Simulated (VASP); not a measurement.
A convergence study with VASP on ZrN (rock salt): one setting is varied, all else stays as given below, so the limit is that of these other settings.

```
ZrN
1.0
    0.00000     2.29000     2.29000
    2.29000     0.00000     2.29000
    2.29000     2.29000     0.00000
Zr N
1 1
Cartesian
  0.00000   0.00000   0.00000
  2.29000   2.29000   2.29000
```

The numbers are results of LDA (Ceperley-Alder, Perdew-Zunger), VASP's LDA PAW potentials (set 64) (plane waves; VASP 6.6.1), not measurements. The tightest run used: 700 eV cut-off, 23×23×23 Γ-centred mesh, tetrahedra with Blöchl corrections, potentials Zr_sv N.

| setting | E (eV/atom) | pressure (GPa) | irreducible k-points |
|---|---|---|---|
| 3×3×3 mesh | -11.3141 | -10.40 | 4 |
| 4×4×4 mesh | -11.2489 | -9.57 | 8 |
| 5×5×5 mesh | -11.2217 | -9.39 | 10 |

### Question
These are the cheaper rows. Estimate the results at 23×23×23 mesh, and how far the last row shown lies from them.

### Answer

```
quantity        tightest run  last row shown is off by
--------------  ------------  ------------------------
E (eV/atom)         -11.1996                   -0.0220
pressure (GPa)         -8.96                     -0.43
```

The compound is ZrN in the rock salt structure. The cell was not relaxed at this level. The electron count is odd and the run is not spin-polarised, which forces a metal.
